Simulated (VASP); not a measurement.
Computed with optB86b-vdW, VASP's PBE PAW potentials (set 64) (plane waves; VASP).

VASP ran on this input.

File POSCAR:
```
AuAl2
1
    0.0000000000     3.0000000000     3.0000000000
    3.0000000000     0.0000000000     3.0000000000
    3.0000000000     3.0000000000     0.0000000000
Al Au
2 1
Direct
  0.2500000000   0.2500000000   0.2500000000
  0.7500000000   0.7500000000   0.7500000000
  0.0000000000   0.0000000000   0.0000000000
```

### INCAR
```
SYSTEM=AuAl2
PREC=Accurate; ENCUT=520; LREAL=.FALSE.
LASPH=.TRUE.
EDIFF=1E-6; NELM=100; ALGO=Normal
LMAXMIX=6
ISMEAR=1; SIGMA=0.1
GGA=MK; LUSE_VDW=.TRUE.; AGGAC=0.0
PARAM1=0.1234; PARAM2=1.0
IBRION=2; NSW=60; ISIF=3
EDIFFG=-0.02
LWAVE=.FALSE.; LCHARG=.FALSE.
```

**KPOINTS**
```
Automatic mesh
0
Gamma
8 8 8
0 0 0
```

POTCAR, in this order: Al Au (PBE.64 set). Program: vasp_std.

Unless said otherwise, spin-orbit coupling is left out, though it shifts the bands of the heavy elements here.

Problem. Predict the energy per atom (σ→0), volume per atom, band gap (on the k-mesh).

Solution. 
```json
{
 "energy per atom (σ→0)": "-2.373 eV/atom",
 "band gap (on the k-mesh)": "none (metal, semimetal or under 0.01 eV)",
 "volume_per_atom": "18.24 Å³/atom"
}
```

OSZICAR:
```
...
DAV:   1    -0.714071315808E+01   -0.22994E-01   -0.29298E-01   748   0.618E+00    0.943E-01
DAV:   2    -0.712035743546E+01    0.20356E-01   -0.88915E-02   756   0.364E+00    0.292E-01
DAV:   3    -0.711995924093E+01    0.39819E-03   -0.20894E-03   708   0.495E-01    0.148E-01
DAV:   4    -0.711979774946E+01    0.16149E-03   -0.55908E-04   732   0.146E-01    0.238E-02
DAV:   5    -0.711979002345E+01    0.77260E-05   -0.65225E-05   784   0.953E-02    0.221E-02
DAV:   6    -0.711979130370E+01   -0.12803E-05   -0.50738E-06   712   0.257E-02    0.323E-03
DAV:   7    -0.711979121046E+01    0.93232E-07   -0.21813E-07   360   0.488E-03
   3 F= -.71197912E+01 E0= -.71190918E+01  d E =-.330144E-02
```

The compound is AuAl2 in the fluorite structure. This run relaxes it. Symmetry was kept, so distortions that lower it aren't found. The start is a generated cell, not the result of an earlier relaxation. The electron count is odd and the run is not spin-polarised, which forces a metal.
